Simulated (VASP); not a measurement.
Level of theory: HSE06 screened hybrid, VASP's PBE PAW potentials (set 64) (plane waves; VASP).

A VASP calculation is set up with these files.

### KPOINTS
```
Automatic
0
Gamma
1 1 1
0 0 0
```

File POSCAR:
```
C62Ge
1.0
  7.1465551589   0.0000000000   0.0000000000
  0.0000000000   7.1465551589   0.0000000000
  0.0000000000   0.0000000000   7.1465551589
C Ge
62 1
Direct
  0.4983409493   0.0004208312   0.0004601632
  0.6203267246   0.1291497875   0.1292131332
  0.7469118207   0.2529345164   0.0040042502
  0.8706506622   0.3795550280   0.1292367929
  0.7469012291   0.0039658228   0.2530169957
  0.8706234392   0.1291944540   0.3796563096
  0.9983113688   0.0015105942   0.0015810222
  0.1211742284   0.1265892008   0.1266709203
  0.2458493643   0.2499133563   0.9988341621
  0.3684113643   0.3739929063   0.1217421097
  0.4994266048   0.5004455571   0.9998136807
  0.6258940333   0.6315601735   0.1216302152
  0.7499165196   0.7539531733   0.9987730741
  0.8732739225   0.8786259161   0.1266365479
  0.2459003832   0.9988158569   0.2499635905
  0.3684704305   0.1217128747   0.3740370894
  0.4819006874   0.2454348536   0.2453948109
  0.7540918794   0.5179133662   0.2455006417
  0.8780642282   0.6313986181   0.3740222832
  0.4994756700   0.9997838628   0.5005198092
  0.6259399454   0.1215524974   0.6316333316
  0.7540511030   0.2456000905   0.5179767105
  0.8781397813   0.3739229194   0.6315396546
  0.7498985140   0.9987362465   0.7539931159
  0.8733148668   0.1265287845   0.8787206667
  0.9993401144   0.5014155960   0.0004478216
  0.1222719048   0.6264601435   0.1225184232
  0.2498995291   0.7498888537   0.9977477933
  0.3733194713   0.8776123533   0.1224768067
  0.9958406849   0.2529870473   0.2530645088
  0.1232251470   0.3760554098   0.3760725609
  0.2450882528   0.5024610174   0.2449300954
  0.3692459819   0.6307798834   0.3584336660
  0.4972898646   0.7548327370   0.2448419761
  0.6237834291   0.8766601191   0.3760134256
  0.9993239482   0.0004454938   0.5014924833
  0.1223118110   0.1224929679   0.6265287456
  0.2451452193   0.2449403321   0.5024690216
  0.3692171474   0.3583789356   0.6309610543
  0.6414167038   0.6308980430   0.6310471599
  0.7548216043   0.7546696219   0.5024296117
  0.8773248178   0.8775035486   0.6265509731
  0.2499262782   0.9977444667   0.7498856341
  0.3733208450   0.1223914408   0.8776713730
  0.4973520285   0.2448048714   0.7548904146
  0.6238060809   0.3759597606   0.8767671012
  0.7548617460   0.5023596199   0.7547850242
  0.8773741849   0.6264833493   0.8775976776
  0.0009929312   0.7538480292   0.2499921276
  0.1240232954   0.8757980460   0.3751008343
  0.9999550937   0.5003615651   0.5004692249
  0.1274455359   0.6233685037   0.6234262324
  0.2526694924   0.7471259337   0.4967672323
  0.3764027811   0.8723964932   0.6234433879
  0.0010503467   0.2499512101   0.7539323033
  0.1240328595   0.3750186443   0.8759303731
  0.2526620122   0.4967584928   0.7472404604
  0.3763970008   0.6234209809   0.8725075118
  0.5029717512   0.7471539622   0.7472493574
  0.6248669227   0.8758351682   0.8759414400
  0.0020538021   0.7498180495   0.7498599558
  0.1248195452   0.8749774186   0.8750230536
  0.5615971141   0.4382446022   0.4383320721
```

INCAR:
```
# general
SYSTEM   = C62Ge
PREC     = Normal
ENCUT    = 400
LREAL    = Auto
LASPH    = .TRUE.
ISYM     = 0
NELECT   = 253.0

# electronic loop
EDIFF    = 1E-5
NELM     = 50
NELMIN   = 4
ALGO     = Normal
LMAXMIX  = 4

# smearing
ISMEAR   = 0
SIGMA    = 0.05

# functional
GGA      = PE
LHFCALC  = .TRUE.
AEXX     = 0.25
HFSCREEN = 0.2
PRECFOCK = Fast

# spin
ISPIN    = 2
MAGMOM   = 63*0.0159
NUPDOWN  = 1

# ions
ISIF     = 0

# output
LWAVE    = .FALSE.
LCHARG   = .FALSE.
LORBIT   = 10
```

POTCAR, in this order: C Ge (PBE.64 set). Program: vasp_gam. Read from the step before: WAVECAR.

Output

File OSZICAR:
```
       N       E                     dE             d eps       ncg     rms          rms(c)
DAV:   1    -0.637546243535E+03   -0.63755E+03   -0.85112E+00   640   0.807E+00    0.426E+00
DAV:   2    -0.637702355745E+03   -0.15611E+00   -0.20489E-01   720   0.121E+00    0.261E+00
DAV:   3    -0.637694781419E+03    0.75743E-02   -0.96859E-02   760   0.867E-01    0.143E+00
DAV:   4    -0.637692403543E+03    0.23779E-02   -0.27927E-02   736   0.426E-01    0.778E-01
DAV:   5    -0.637690704755E+03    0.16988E-02   -0.22603E-03   712   0.120E-01    0.440E-01
DAV:   6    -0.637690020056E+03    0.68470E-03   -0.84191E-04   712   0.771E-02    0.235E-01
DAV:   7    -0.637689846611E+03    0.17345E-03   -0.22301E-04   704   0.386E-02    0.127E-01
DAV:   8    -0.637689791078E+03    0.55533E-04   -0.33343E-05   552   0.170E-02    0.719E-02
DAV:   9    -0.637689774462E+03    0.16616E-04   -0.14066E-05   456   0.121E-02    0.393E-02
DAV:  10    -0.637689770384E+03    0.40778E-05   -0.47938E-06   408   0.696E-03
   1 F= -.63768977E+03 E0= -.63768977E+03  d E =-.104885E-11  mag=     1.0000
```

**OUTCAR**
```
------------------------ aborting loop because EDIFF is reached ----------------------------------------
  volume of cell :      365.00
      direct lattice vectors                 reciprocal lattice vectors
     7.146555159  0.000000000  0.000000000     0.139927556  0.000000000  0.000000000
     0.000000000  7.146555159  0.000000000     0.000000000  0.139927556  0.000000000
     0.000000000  0.000000000  7.146555159     0.000000000  0.000000000  0.139927556
 POSITION                                       TOTAL-FORCE (eV/Angst)
 -----------------------------------------------------------------------------------
      3.56142      0.00301      0.00329        -0.304358     -0.006111     -0.080462
      4.43320      0.92298      0.92343         0.148398      0.046617      0.084064
      5.33785      1.80761      0.02862         0.008174      0.014350     -0.050500
      6.22215      2.71251      0.92360         0.126240      0.008890     -0.004590
      5.33777      0.02834      1.80820         0.014634     -0.016409      0.019462
      6.22196      0.92330      2.71323         0.178317     -0.090079      0.082228
      7.13449      0.01080      0.01130        -0.038241     -0.015564     -0.037300
      0.86598      0.90468      0.90526         0.064784      0.028569      0.035925
      1.75698      1.78602      7.13822        -0.025086     -0.147382     -0.024706
      2.63287      2.67276      0.87004         0.095442      0.193497      0.190426
      3.56918      3.57646      7.14522         0.025132      0.001473     -0.050685
      4.47299      4.51348      0.86924         0.223082      0.015004      0.010536
      5.35932      5.38817      7.13779        -0.147363     -0.010894     -0.032365
      6.24090      6.27915      0.90502         0.028527      0.002318      0.006464
      1.75734      7.13809      1.78638        -0.023460     -0.000823     -0.207922
      2.63329      0.86983      2.67308         0.072933      0.163314      0.329267
      3.44393      1.75401      1.75373        -0.127359     -0.153310     -0.345922
      5.38916      3.70130      1.75448        -0.496964     -0.004855     -0.082566
      6.27513      4.51233      2.67297         0.102244      0.081988      0.154177
      3.56953      7.14501      3.57699         0.022223     -0.018133      0.005682
      4.47331      0.86868      4.51400         0.298802     -0.108086      0.099473
      5.38887      1.75519      3.70175        -0.620431      0.230011     -0.067596
      6.27567      2.67226      4.51333         0.190333     -0.053851      0.142208
      5.35919      7.13752      5.38845        -0.218654     -0.013330     -0.039103
      6.24119      0.90424      6.27983         0.036175     -0.010638      0.023545
      7.14184      3.58339      0.00320        -0.148950     -0.055231     -0.079884
      0.87382      4.47703      0.87558         0.053498     -0.087483      0.070081
      1.78592      5.35912      7.13046        -0.028899      0.007770     -0.017339
      2.66795      6.27191      0.87529         0.219991      0.010502      0.043883
      7.11683      1.80799      1.80854        -0.073171     -0.016451     -0.004703
      0.88064      2.68750      2.68762         0.074333     -0.004801     -0.012322
      1.75154      3.59087      1.75041        -0.184184      0.044119     -0.141293
      2.63884      4.50790      2.56157         0.609328     -0.240721      0.085284
      3.55391      5.39445      1.74978        -0.280459      0.119709     -0.099615
      4.45790      6.26510      2.68720        -0.026537      0.005860     -0.012468
      7.14172      0.00318      3.58394        -0.146315     -0.015859     -0.246544
      0.87411      0.87540      4.47752         0.056795      0.048310      0.050786
      1.75194      1.75048      3.59092        -0.090147     -0.082798     -0.160793
      2.63863      2.56117      4.50920         0.483489      0.022146      0.082938
      4.58392      4.50875      4.50981         0.116542      0.152611      0.350364
      5.39437      5.39329      3.59064        -0.078405     -0.158953     -0.329799
      6.26985      6.27113      4.47768         0.032610      0.006747      0.205018
      1.78611      7.13044      5.35910        -0.016875     -0.003261     -0.009486
      2.66796      0.87468      6.27233         0.145296      0.016934      0.038525
      3.55435      1.74951      5.39487        -0.210449     -0.021275     -0.007900
      4.45806      2.68682      6.26586        -0.023671     -0.004368      0.041348
      5.39466      3.59014      5.39411        -0.097445     -0.197634     -0.193484
      6.27020      4.47720      6.27180         0.038950      0.138226      0.035763
      0.00710      5.38742      1.78658        -0.066041     -0.042461     -0.057513
      0.88634      6.25894      2.68068         0.132698      0.033137      0.225058
      7.14623      3.57586      3.57663        -0.065602      0.000642      0.009175
      0.91080      4.45494      4.45535         0.069127      0.020421      0.007902
      1.80572      5.33938      3.55017        -0.170632      0.090821     -0.064621
      2.68998      6.23463      4.45547        -0.029682      0.010466     -0.010315
      0.00751      1.78629      5.38802        -0.065854      0.078696     -0.063434
      0.88641      2.68009      6.25988         0.131585      0.045086      0.092275
      1.80566      3.55011      5.34020        -0.120650      0.002378     -0.003210
      2.68994      4.45531      6.23542        -0.023756     -0.012217      0.042621
      3.59452      5.33958      5.34026        -0.152576     -0.042652     -0.092489
      4.46565      6.25920      6.25996         0.313870      0.022664      0.089696
      0.01468      5.35862      5.35892        -0.061617     -0.029918     -0.039500
      0.89203      6.25307      6.25340         0.057110     -0.003072      0.016678
      4.01348      3.13194      3.13256        -0.006830      0.005347     -0.000419
 -----------------------------------------------------------------------------------
    total drift:                                0.067824     -0.060600     -0.065282
  FREE ENERGIE OF THE ION-ELECTRON SYSTEM (eV)
  ---------------------------------------------------
  free  energy   TOTEN  =      -637.6897703843 eV

  energy  without entropy=     -637.6897703843  energy(sigma->0) =     -637.68977038

  exchange ACFDT corr.  =         0.00000000  see jH, gK, PRB 81, 115126

 total charge

# of ion       s       p       d       tot
------------------------------------------
    1        0.838   1.764   0.000   2.602
    2        0.830   1.737   0.000   2.566
    3        0.830   1.748   0.000   2.579
    4        0.829   1.737   0.000   2.565
    5        0.830   1.749   0.000   2.579
    6        0.828   1.737   0.000   2.565
    7        0.833   1.759   0.000   2.592
    8        0.831   1.752   0.000   2.583
    9        0.836   1.771   0.000   2.607
   10        0.835   1.768   0.000   2.603
   11        0.830   1.747   0.000   2.577
   12        0.834   1.770   0.000   2.604
   13        0.835   1.774   0.000   2.609
   14        0.831   1.752   0.000   2.583
   15        0.836   1.770   0.000   2.607
   16        0.835   1.767   0.000   2.602
   17        0.842   1.762   0.000   2.605
   18        0.837   1.787   0.000   2.623
   19        0.835   1.766   0.000   2.601
   20        0.830   1.747   0.000   2.577
   21        0.833   1.770   0.000   2.603
   22        0.834   1.799   0.000   2.633
   23        0.834   1.767   0.000   2.601
   24        0.835   1.775   0.000   2.610
   25        0.831   1.752   0.000   2.583
...
```
(Selected blocks of OUTCAR.)

The cell is charged, with a uniform compensating background. The supercell is sampled at Γ alone, which is coarse: total energies, pressure and levels can be off, energies of defects by several tenths of an eV.

The cell is a supercell with a defect, built from C (diamond): Ge_C-vac_C, charge -1. The cell's shape comes from a PBE relaxation.
